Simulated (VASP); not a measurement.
# Hf (Hafnium): structure and properties in VASP

What structure does Hf (Hafnium) take at this level, and what are its properties? The steps: relaxing cell and atoms (LDA), second relaxation, single point with fields (LDA), bands along the symmetry lines (LDA), total and projected DOS (LDA), vibrations at Γ (LDA), field gradients at the nuclei (LDA) and self-consistent run (LDA), changed input. The start is a cell from a database of measured crystal structures.

Program: VASP 6.6.1. Level of theory: LDA; plane waves and PAW (Hf_pv). Results are calculated unless marked as measured.

### 1. The starting structure

Before any relaxation, the start is as follows. It takes space group P6_3/mmc (No. 194, hexagonal). The conventional cell has a = 3.197 Å, b = 3.197 Å, c = 5.058 Å, α = 90.00°, β = 90.00°, γ = 120.00°. Nearest to Hf lie 12 Hf at 3.13 to 3.20 Å.

### 2. Relaxing cell and atoms (LDA)

The start need not lie at this functional's minimum. ISIF = 3 frees volume, shape and positions, and EDIFFG sets the threshold on forces and stress at which the search stops. LDA, the lowest rung, knows the local density alone.

File INCAR:

```
SYSTEM = Hf
PREC = Accurate
ENCUT = 400
EDIFF = 1E-06
NELM = 100
ISMEAR = 1
SIGMA = 0.2
LREAL = .FALSE.
ALGO = Normal
GGA = CA
NBANDS = 16
LASPH = .TRUE.
LORBIT = 11
LWAVE = .FALSE.
LCHARG = .FALSE.
KPAR = 2
IBRION = 2
NSW = 60
ISIF = 3
EDIFFG = -0.01
```

File POSCAR:

```
Hf
1.0
    3.1967000000      0.0000000000      0.0000000000
   -1.5983500000      2.7684234083      0.0000000000
    0.0000000000      0.0000000000      5.0578000000
Hf
2
Direct
    0.3333333333      0.6666666667      0.2500000000
    0.6666666667      0.3333333333      0.7500000000
```

File KPOINTS:

```
Automatic mesh
0
Gamma
8 8 5
0 0 0
```

The projector-augmented-wave data sets are Hf_pv (LDA family, release 64).

The run is started by

```sh
mpirun -np 2 vasp_std
```

The log of the run:

```text
[banner, memory and clock lines left out]
running    2 mpi-ranks, on    1 nodes
 distrk:  each k-point on    1 cores,    2 groups
 distr:  one band on    1 cores,    1 groups

 POSCAR found type information on POSCAR Hf
 POSCAR found :  1 types and       2 ions
 LDA part: xc-table for (Slater(with rela. corr.)+CA(PZ))
 , standard interpolation
 POSCAR, INCAR and KPOINTS ok, starting setup
 FFT: planning ... GRIDC
 FFT: planning ... GRID_SOFT
 FFT: planning ... GRID
 WAVECAR not read
 entering main loop
       N       E                     dE             d eps       ncg     rms          rms(c)
DAV:   1     0.412823543319E+02    0.41282E+02   -0.99685E+03   968   0.970E+02
DAV:   2    -0.206207953906E+02   -0.61903E+02   -0.60609E+02  1264   0.228E+02
DAV:   3    -0.220974593917E+02   -0.14767E+01   -0.14744E+01  1264   0.249E+01
DAV:   4    -0.221087451153E+02   -0.11286E-01   -0.11284E-01  1200   0.270E+00
DAV:   5    -0.221088993314E+02   -0.15422E-03   -0.15421E-03  1264   0.253E-01    0.653E+01
DAV:   6    -0.215247438958E+02    0.58416E+00   -0.53640E-01  1160   0.471E+00    0.383E+01
DAV:   7    -0.213240871126E+02    0.20066E+00   -0.83676E-01  1168   0.564E+00    0.183E+00
DAV:   8    -0.213137148068E+02    0.10372E-01   -0.52145E-02  1088   0.156E+00    0.448E-01
DAV:   9    -0.213137962998E+02   -0.81493E-04   -0.11053E-03  1320   0.244E-01    0.182E-01
DAV:  10    -0.213137909152E+02    0.53846E-05   -0.55385E-05  1136   0.528E-02    0.223E-01
DAV:  11    -0.213137865711E+02    0.43441E-05   -0.56351E-06  1216   0.150E-02    0.142E-02
DAV:  12    -0.213137865164E+02    0.54730E-07   -0.45032E-07   736   0.485E-03
   1 F= -.21313787E+02 E0= -.21315363E+02  d E =-.213138E+02
 curvature:   0.00 expect dE= 0.000E+00 dE for cont linesearch  0.000E+00
 trial: gam= 0.00000 g(F)=  0.743E-48 g(S)=  0.324E+00 ort = 0.000E+00 (trialstep = 0.100E+01)
 search vector abs. value=  0.324E+00
 bond charge predicted
       N       E                     dE             d eps       ncg     rms          rms(c)
DAV:   1    -0.234269404551E+02   -0.21132E+01   -0.52520E+01   960   0.571E+01    0.161E+01
DAV:   2    -0.218136339478E+02    0.16133E+01   -0.29273E+00   960   0.133E+01    0.489E+00
DAV:   3    -0.212950130043E+02    0.51862E+00   -0.11347E+00  1024   0.779E+00    0.305E+00
DAV:   4    -0.212705235227E+02    0.24489E-01   -0.56366E-02  1240   0.176E+00    0.268E+00
DAV:   5    -0.212625328136E+02    0.79907E-02   -0.16311E-02  1136   0.741E-01    0.291E-01
DAV:   6    -0.212626468208E+02   -0.11401E-03   -0.57333E-04  1216   0.154E-01    0.952E-02
DAV:   7    -0.212626280214E+02    0.18799E-04   -0.19242E-05  1136   0.329E-02    0.174E-02
DAV:   8    -0.212626279336E+02    0.87819E-07   -0.53820E-07   672   0.547E-03
   2 F= -.21262628E+02 E0= -.21263030E+02  d E =0.511586E-01
[...]
3 F= -.21388620E+02 E0= -.21389011E+02  d E =-.748335E-01
[...]
4 F= -.21388649E+02 E0= -.21389020E+02  d E =-.748628E-01
[...]
5 F= -.21388616E+02 E0= -.21388968E+02  d E =-.748300E-01
[...]
6 F= -.21389038E+02 E0= -.21389467E+02  d E =-.421367E-03
[...]
7 F= -.21389050E+02 E0= -.21389496E+02  d E =-.433972E-03
[...]
8 F= -.21389043E+02 E0= -.21389524E+02  d E =0.792425E-05
 trial-energy change:    0.000008  1 .order    0.000010   -0.000139    0.000158
 step:   0.4369(harm=  0.4369)  dis= 0.00000  next Energy=   -21.389083 (dE=-0.325E-04)
 bond charge predicted
       N       E                     dE             d eps       ncg     rms          rms(c)
DAV:   1    -0.213893123704E+02   -0.26985E-03   -0.55926E-03   960   0.584E-01    0.176E-01
DAV:   2    -0.213891423100E+02    0.17006E-03   -0.33565E-04   968   0.137E-01    0.489E-02
DAV:   3    -0.213890896763E+02    0.52634E-04   -0.10069E-04  1008   0.702E-02    0.255E-02
DAV:   4    -0.213890844266E+02    0.52497E-05   -0.11224E-05  1200   0.242E-02    0.221E-02
DAV:   5    -0.213890838495E+02    0.57707E-06   -0.12548E-06   824   0.610E-03
   9 F= -.21389084E+02 E0= -.21389546E+02  d E =-.333775E-04
 curvature:  -0.22 expect dE=-0.122E-06 dE for cont linesearch -0.357E-07
 trial: gam= 0.00000 g(F)=  0.150E-48 g(S)=  0.558E-06 ort =-0.492E-05 (trialstep = 0.835E+00)
 search vector abs. value=  0.558E-06
 reached required accuracy - stopping structural energy minimisation
```

It took 49 s on 2 MPI ranks of AMD EPYC 7R43, shared host; peak memory 0.21 GiB; 94 s of CPU time.

Lines that name or quote the potential files are left out of all logs, and their timing lines are given in words.

OUTCAR, selected parts (step 2):

```text
ion  position               nearest neighbor table
   1  0.333  0.667  0.250-   2 3.13   2 3.13   2 3.13   2 3.13   2 3.13   2 3.13
   2  0.667  0.333  0.750-   1 3.13   1 3.13   1 3.13   1 3.13   1 3.13   1 3.13

  LATTYP: Found a hexagonal cell.
 ALAT       =     3.1967000000
 C/A-ratio  =     1.5821941377

 Subroutine GETGRP returns: Found 24 space group operations
 (whereof 12 operations were pure point group operations)

The static configuration has the point symmetry D_3d.
 The point group associated with its full space group is D_6h.

 Found     30 irreducible k-points:

   k-points           NKPTS =     30   k-points in BZ     NKDIM =     30   number of bands    NBANDS=     16

   dimension x,y,z NGX =    24 NGY =   24 NGZ =   36
   dimension x,y,z NGXF=    48 NGYF=   48 NGZF=   72

   ENCUT  =  400.0 eV  29.40 Ry    5.42 a.u.   5.21  5.21  8.25*2*pi/ulx,y,z

   NELECT =      20.0000    total number of electrons

 k-points in reciprocal lattice and weights: Automatic mesh
   0.00000000  0.00000000  0.00000000       0.003
   0.12500000  0.00000000  0.00000000       0.019
   0.25000000  0.00000000  0.00000000       0.019
   0.37500000  0.00000000  0.00000000       0.019
   0.50000000  0.00000000  0.00000000       0.009
   0.12500000  0.12500000  0.00000000       0.019
   0.25000000  0.12500000  0.00000000       0.038
   0.37500000  0.12500000  0.00000000       0.038
   0.25000000  0.25000000  0.00000000       0.019
[...]
0.25000000  0.25000000  0.40000000       0.038
   0.37500000  0.25000000  0.40000000       0.038

 average (electrostatic) potential at core
       1 -36.9576       2 -36.9576

 E-fermi :   5.3604

 k-point     1 :       0.0000    0.0000    0.0000
  band No.  band energies     occupation
    ...
      4     -24.5063      2.00000
      5     -24.4997      2.00000
      6     -24.4997      2.00000
      7      -2.2514      2.00000
      8       1.3594      2.00000
      9       6.3159     -0.00000
     10       6.4297     -0.00000
     11       6.4297     -0.00000
     12       6.6658     -0.00000
     13       7.3069     -0.00000
    ...

 k-point     2 :       0.1250    0.0000    0.0000
  band No.  band energies     occupation
    ...
      4     -24.6160      2.00000
      5     -24.5294      2.00000
      6     -24.5149      2.00000
      7      -1.7416      2.00000
      8       1.8521      2.00000
      9       5.5204      0.01986
     10       5.5760     -0.06292
     11       6.7827     -0.00000
     12       6.9158     -0.00000
     13       7.3819     -0.00000
    ...

 k-point     3 :       0.2500    0.0000    0.0000
  band No.  band energies     occupation
    ...
      6     -24.5553      2.00000
      7      -0.4114      2.00000
      8       2.7734      2.00000
      9       4.2198      2.00000
     10       4.6853      2.00002
     11       6.0401     -0.00002
     12       6.8128     -0.00000
     13       6.8451     -0.00000
     14       8.3094     -0.00000
     15       8.5026     -0.00000
    ...

  Total        0.0002613      0.0002613     -0.0047945      0.0000000     -0.0000000     -0.0000000
  in kB        0.0100335      0.0100335     -0.1841185      0.0000000     -0.0000000     -0.0000000
  external PRESSURE =      -0.0546838 kB  Pullay stress =       0.0000000 kB

  energy-cutoff  :      400.00
  volume of cell :       41.72
      direct lattice vectors                 reciprocal lattice vectors
     3.117155286 -0.000000000 -0.000000000     0.320805320  0.185217038  0.000000000
    -1.558577643  2.699535665  0.000000000     0.000000000  0.370434076  0.000000000
     0.000000000 -0.000000000  4.958024406     0.000000000  0.000000000  0.201693239

 POSITION                                       TOTAL-FORCE (eV/Angst)
 -----------------------------------------------------------------------------------
     -0.00000      1.79969      1.23951        -0.000000     -0.000000      0.000000
      1.55858      0.89985      3.71852         0.000000      0.000000      0.000000
 -----------------------------------------------------------------------------------
    total drift:                               -0.000000      0.000000     -0.000000

  FREE ENERGIE OF THE ION-ELECTRON SYSTEM (eV)
  ---------------------------------------------------
  free  energy   TOTEN  =       -21.3890838495 eV

  energy  without entropy=      -21.3904706296  energy(sigma->0) =      -21.38954611

 reached required accuracy - stopping structural energy minimisation

 total charge
# of ion       s       p       d       tot
------------------------------------------
    1        0.413   6.408   1.670   8.492
    2        0.413   6.408   1.670   8.492
--------------------------------------------------
tot          0.826  12.817   3.340  16.983

[... 3 further parts left out ...]
```

The k-mesh is coarse for a metal. Harder data sets than Hf_pv exist (the GW ones), and pressures, volumes and forces can shift noticeably with them. The run keeps the 24 symmetry operations of its start, so it cannot find a distortion of lower symmetry.

Step by step:

```
step  energy less that of the first step (eV)  largest force (eV/Å)  pressure (GPa)  volume (Å³)
   1                                   0.0000                0.0000           -7.57        44.76
   2                                   0.0512                0.0000           12.29        38.25
   3                                  -0.0748                0.0000           -0.18        41.81
   4                                  -0.0749                0.0000           -0.01        41.75
   5                                  -0.0748                0.0000            0.16        41.69
   6                                  -0.0753                0.0000            0.17        41.67
   7                                  -0.0753                0.0000            0.17        41.66
   8                                  -0.0753                0.0000           -0.20        41.79
   9                                  -0.0753                0.0000           -0.01        41.72
```

```
conventional cell, symmetrised  before  after  change
                         a (Å)   3.197  3.117  -2.5 %
                         b (Å)   3.197  3.117  -2.5 %
                         c (Å)   5.058  4.958  -2.0 %
              volume (Å³/atom)   22.38  20.86  -6.8 %
```

The relaxed structure:

```
Hf
1.0
     3.11716    0.00000    0.00000
    -1.55858    2.69954    0.00000
     0.00000    0.00000    4.95802
Hf
2
Direct
  0.33333 0.66667 0.25000
  0.66667 0.33333 0.75000
```

This step gave:

```
electrons                       : 20
bands                           : 16
irreducible k-points            : 30
symmetry operations             : 24
free energy (TOTEN)             : -21.39 eV
energy at zero smearing         : -21.39 eV
Fermi energy                    : 5.360 eV
pressure                        : -0.005468 GPa
metallic                        : yes
SCF cycles over all ionic steps : 59
```

It ends with forces that vanish by symmetry and a pressure of -0.01 GPa. The volume lies -6.8 % from that of the database's start, which holds the thermal and zero-point expansion of its experiment. LDA is known to overbind.

### 3. Second relaxation

The basis stayed that of the start cell while the cell moved. A rerun from the cell reached resets it; the error of the finite cutoff stays.

INCAR is that of step 2.

File POSCAR:

```
Hf
1.0
    3.1171552858      0.0000000000      0.0000000000
   -1.5585776429      2.6995356651      0.0000000000
    0.0000000000      0.0000000000      4.9580244061
Hf
2
Direct
    0.3333333333      0.6666666667      0.2500000000
    0.6666666667      0.3333333333      0.7500000000
```

KPOINTS is that of step 2.

The run is started by

```sh
mpirun -np 2 vasp_std
```

The log of the run:

```text
[... set-up lines as in an earlier step ...]
 entering main loop
       N       E                     dE             d eps       ncg     rms          rms(c)
DAV:   1     0.416647201491E+02    0.41665E+02   -0.10068E+04   960   0.976E+02
DAV:   2    -0.207499796411E+02   -0.62415E+02   -0.61163E+02  1288   0.227E+02
DAV:   3    -0.220861088103E+02   -0.13361E+01   -0.13332E+01  1256   0.241E+01
DAV:   4    -0.220956479879E+02   -0.95392E-02   -0.95391E-02  1184   0.250E+00
DAV:   5    -0.220957584511E+02   -0.11046E-03   -0.11046E-03  1264   0.223E-01    0.687E+01
DAV:   6    -0.215796898941E+02    0.51607E+00   -0.44228E-01  1160   0.442E+00    0.403E+01
DAV:   7    -0.213958075649E+02    0.18388E+00   -0.70228E-01  1168   0.535E+00    0.186E+00
DAV:   8    -0.213875099443E+02    0.82976E-02   -0.40720E-02  1096   0.142E+00    0.309E-01
DAV:   9    -0.213875930301E+02   -0.83086E-04   -0.95805E-04  1288   0.224E-01    0.174E-01
DAV:  10    -0.213875897135E+02    0.33166E-05   -0.49096E-05  1112   0.503E-02    0.200E-01
DAV:  11    -0.213875863350E+02    0.33785E-05   -0.48486E-06  1232   0.148E-02    0.114E-02
DAV:  12    -0.213875862972E+02    0.37801E-07   -0.40905E-07   648   0.470E-03
   1 F= -.21387586E+02 E0= -.21388049E+02  d E =-.213876E+02
 curvature:   0.00 expect dE= 0.000E+00 dE for cont linesearch  0.000E+00
 trial: gam= 0.00000 g(F)=  0.258E-49 g(S)=  0.470E-06 ort = 0.000E+00 (trialstep = 0.100E+01)
 search vector abs. value=  0.470E-06
 reached required accuracy - stopping structural energy minimisation
```

Run time: 7.6 s. Hardware: 2 MPI ranks; peak memory 0.18 GiB.

OUTCAR, selected parts (step 3):

```text
  LATTYP: Found a hexagonal cell.
 ALAT       =     3.1171552858
 C/A-ratio  =     1.5905606078

 Found     30 irreducible k-points:

   dimension x,y,z NGX =    20 NGY =   20 NGZ =   32
   dimension x,y,z NGXF=    40 NGYF=   40 NGZF=   64

   ENCUT  =  400.0 eV  29.40 Ry    5.42 a.u.   5.08  5.08  8.09*2*pi/ulx,y,z

   NELECT =      20.0000    total number of electrons

 E-fermi :   5.3605

 k-point     1 :       0.0000    0.0000    0.0000
  band No.  band energies     occupation
    ...
      4     -24.5060      2.00000
      5     -24.4995      2.00000
      6     -24.4995      2.00000
      7      -2.2513      2.00000
      8       1.3595      2.00000
      9       6.3164     -0.00000
     10       6.4298     -0.00000
     11       6.4298     -0.00000
     12       6.6659     -0.00000
     13       7.3070     -0.00000
    ...

 k-point     2 :       0.1250   -0.0000    0.0000
  band No.  band energies     occupation
    ...
      4     -24.6157      2.00000
      5     -24.5292      2.00000
      6     -24.5146      2.00000
      7      -1.7414      2.00000
      8       1.8523      2.00000
      9       5.5205      0.01986
     10       5.5764     -0.06306
     11       6.7829     -0.00000
     12       6.9159     -0.00000
     13       7.3820     -0.00000
    ...

  Total       -0.0001499     -0.0001499     -0.0044096      0.0000000      0.0000000     -0.0000000
  in kB       -0.0057553     -0.0057553     -0.1693376      0.0000000      0.0000000     -0.0000000
  external PRESSURE =      -0.0602827 kB  Pullay stress =       0.0000000 kB

  energy-cutoff  :      400.00
  volume of cell :       41.72
      direct lattice vectors                 reciprocal lattice vectors
     3.117155286  0.000000000  0.000000000     0.320805320  0.185217038  0.000000000
    -1.558577643  2.699535665  0.000000000     0.000000000  0.370434076  0.000000000
     0.000000000  0.000000000  4.958024406     0.000000000  0.000000000  0.201693239

 POSITION                                       TOTAL-FORCE (eV/Angst)
 -----------------------------------------------------------------------------------
     -0.00000      1.79969      1.23951         0.000000     -0.000000      0.000000
      1.55858      0.89985      3.71852         0.000000      0.000000      0.000000
 -----------------------------------------------------------------------------------
    total drift:                               -0.000000      0.000000     -0.000000

  FREE ENERGIE OF THE ION-ELECTRON SYSTEM (eV)
  ---------------------------------------------------
  free  energy   TOTEN  =       -21.3875862972 eV

  energy  without entropy=      -21.3889740086  energy(sigma->0) =      -21.38804887

 total charge
# of ion       s       p       d       tot
------------------------------------------
    1        0.413   6.408   1.670   8.491
    2        0.413   6.408   1.670   8.491
--------------------------------------------------
tot          0.827  12.816   3.340  16.982

[... 4 parts as in an earlier step ...]

[... 7 further parts left out ...]
```

CONTCAR:

```
Hf
   1.00000000000000
     3.1171552858000000    0.0000000000000000    0.0000000000000000
    -1.5585776429000000    2.6995356651000000    0.0000000000000000
     0.0000000000000000    0.0000000000000000    4.9580244060999998
  Hf
     2
Direct
     0.3333333332999970    0.6666666667000030    0.2500000000000000
     0.6666666667000030    0.3333333332999970    0.7500000000000000
```

Little changed from the start: no atom moved by 0.005 Å and no cell edge by 0.1 %.

This step gave:

| Item | Value |
| --- | --- |
| Fermi energy | 5.361 eV |
| pressure | -0.006028 GPa |
| SCF cycles over all ionic steps | 12 |

It ends with forces that vanish by symmetry and a pressure of -0.01 GPa. The volume moved by under 0.01 %: the run met its threshold at the first step.

[end of part 1 of 4]

[Lines on the potential files, build, host, timing and source positions are cut from VASP's logs without a mark.]

[Logs are printed without paths, hosts, clocks, repeated set-up lines and the standing remarks that a program may print on its own settings, such as how far it seeks lower states.]

[Hosts, paths, dates, database ids (printed as entryN), source tags and the programs' standing remarks are cut or masked in the printed files.]

[A measured line is paired with the nearest computed mode of its activity, which favours agreement.]

[In band tables of VASP the shares of atoms and orbitals are scaled to a sum of 1 inside the atoms' spheres.]
